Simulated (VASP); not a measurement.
An input for the unnamed code (written as the equivalent of a VASP run, and not itself run):

Unnamed-code input:
```yaml
crystal:
  lattice:
    - [5.7411200, 0.0000000, 0.0000000]
    - [0.0000000, 6.2216300, 0.0000000]
    - [0.0000000, 0.0000000, 2.9887600]
  atoms:
    - { symbol: Ge, position: [0.8303900, 0.3732000, 0.0000000] }
    - { symbol: Ge, position: [0.1696100, 0.6268000, 0.0000000] }
    - { symbol: Ge, position: [0.3303900, 0.1268000, 0.5000000] }
    - { symbol: Ge, position: [0.6696100, 0.8732000, 0.5000000] }
    - { symbol: Pt, position: [0.0000000, 0.0000000, 0.0000000] }
    - { symbol: Pt, position: [0.5000000, 0.5000000, 0.5000000] }
kpoints:
  mp_grid: { grid: [3, 3, 6] }
hamiltonian:
  xc: lda
  pseudopotentials: { kind: paw }
magnetization: { noncollinear: true, spin_orbit: true }
scf:
  occupations: { method: fermi_dirac, width: 0.05 }
  max_iter: 100
output: { forces: true, stress: true, eigenvalues: true }
```

Q: Translate this input to VASP (INCAR, KPOINTS, POSCAR, choice of POTCAR).

A: Several could match; the one computed here: 
POSCAR:
```
Ge2Pt
1
    5.7411200000     0.0000000000     0.0000000000
    0.0000000000     6.2216300000     0.0000000000
    0.0000000000     0.0000000000     2.9887600000
Ge Pt
4 2
Direct
  0.8303900000   0.3732000000   0.0000000000
  0.1696100000   0.6268000000   0.0000000000
  0.3303900000   0.1268000000   0.5000000000
  0.6696100000   0.8732000000   0.5000000000
  0.0000000000   0.0000000000   0.0000000000
  0.5000000000   0.5000000000   0.5000000000
```

### INCAR
```
SYSTEM = Ge2Pt
PREC = Accurate
ENCUT = 300
EDIFF = 1E-6
NELM = 100
ALGO = Normal
LREAL = .FALSE.
LASPH = .TRUE.
ISMEAR = -1
SIGMA = 0.05
LMAXMIX = 6
LWAVE = .FALSE.
LCHARG = .FALSE.
ISIF = 2
LSORBIT = .TRUE.
LNONCOLLINEAR = .TRUE.
MAGMOM = 0.0 0.0 0.0 0.0 0.0 0.0 0.0 0.0 0.0 0.0 0.0 0.0 0.0 0.0 0.0 0.0 0.0 0.0
GGA_COMPAT = .FALSE.
LORBIT = 11
```

**KPOINTS**
```
Automatic mesh
0
Gamma
3 3 6
0 0 0
```

POTCAR, in this order: Ge_d Pt (LDA.64 set). Program: vasp_ncl.

What does not carry over: each code has its own PAW files, so the cut-off isn't converted (ENCUT is set for VASP's; basis.ecutwfc is left out, and the unnamed code then takes the one that its files recommend); the unnamed code stops its SCF on the density residual and VASP on the energy change (EDIFF); the unnamed code's lda is the Perdew-Wang form, while the LDA potentials of VASP carry Perdew-Zunger's.

The structure comes from a computed database's Ge2Pt entry (Pnnm); how it stands against other phases isn't given here. The cell was not relaxed at this level. The k-mesh is coarse (spacing up to 0.36 per Å, 2π included), so the numbers may not be converged in it. The run is one of a series of settings (GGA_COMPAT = .FALSE., LNONCOLLINEAR = .TRUE., LSORBIT = .TRUE., MAGMOM = 0.0 0.0 0.0 0.0 0.0 0.0 0.0 0.0 0.0 0.0 0.0 0.0 0.0 0.0 0.0 0.0 0.0 0.0, program vasp_ncl against the base run), some of them coarse on purpose.
